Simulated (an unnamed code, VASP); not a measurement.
## One calculation of Na2Al, two programs

```xyz
3
Lattice="1.7740 1.0242 5.3579 -1.7740 1.0242 5.3579 0.0000 -2.0484 5.3579" Properties=species:S:1:pos:R:3 pbc="T T T"
Na    0.0000    0.0000   12.0553
Na    0.0000    0.0000    4.0184
Al    0.0000    0.0000    0.0000
```

Alike in both runs: task relaxation of cell and atoms; functional PBE; k mesh 6 × 6 × 6; occupations gaussian, width 0.1 eV; no spin polarisation.

|  | VASP | unnamed code |
| --- | --- | --- |
| version | VASP 6.6.1 | unnamed code |
| potentials or method | VASP PAW PBE potentials, release 64 (Na_pv, Al) | scalar-relativistic, plane waves, PAW |
| plane-wave cutoff (eV) | 600 | 420 |
| valence electrons in the cell | 17 | 21 |

```csv
,VASP,unnamed code,unnamed code less VASP
"gap on the k mesh at the Fermi level, each at its own relaxed structure (eV)",none,none,-
relaxed volume (Å³/atom),26.79,26.47,-0.321
relaxed cell length with the largest relative difference (Å),8.507,8.516,+0.0087
energy change over the relaxation (meV/atom),-1010,-1011,-0.6
```

A gap of «none» marks a metal or a gap that the smearing closes. The two sets of potentials don't hold the same shells in valence.

Caveats: the volume moved by over 15 % (VASP).

Cost of the runs:

|  | VASP | unnamed code |
| --- | --- | --- |
| wall time | not given | 36 s |
| run on | 1 core | 1 thread |
| processor | AMD EPYC 9R45 (Zen 5) | Arm Neoverse V1 |
| launch command | `mpirun -np 1 vasp_std > vasp.out` | `dft run input.yaml --threads 1 --pin off --max-ram 2560MiB --backend cpu --events-out ev --progress --plain --runs-dir out` |

Each time is that of a single run on a host shared with other jobs, which can slow it. The unnamed code's time covers its whole relaxation, of 20 steps. The unnamed code was a development build. These times show the scale of the cost.
